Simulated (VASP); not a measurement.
Na2S (antifluorite), at 1.04 of the tabulated volume:

```
Na2S
1.0
    0.00000     3.31303     3.31303
    3.31303     0.00000     3.31303
    3.31303     3.31303     0.00000
Na S
2 1
Direct
  0.25000   0.25000   0.25000
  0.75000   0.75000   0.75000
  0.00000   0.00000   0.00000
```

The lowest empty band near Γ, direction [111], from PBE with spin-orbit coupling in VASP (PAW); its two spin partners are averaged. The gap over the points computed is 2.33 eV, and the next band on that side lies 5.24 eV away at the edge.

Run with 400 eV cut-off, 7×7×7 Γ-centred mesh, Gaussian smearing of 0.050 eV, potentials Na_pv S.

```tsv
distance from the edge in k (1/Å)	distance in energy (meV)
0.018	4.3
0.025	8.3
0.035	16.2
0.050	32.8
0.070	63.5
```

Task: Fit E(1 + αE) = ħ²k²/2m* (ħ²/2m0 = 3.810 eV Å²) and predict the row at 0.095 1/Å.

Result: Least squares on the energies gives the electron mass m* = 0.286 m0 and α = 0.42 per eV, and so 114.5 meV. The run gave 114.6 meV, +0.1 meV from the fit.

Left out are points under 3 meV from the edge, since the levels carry 0.1 meV, and points farther than half the way to the next band.

The compound is Na2S in the antifluorite structure. The cell was not relaxed at this level.
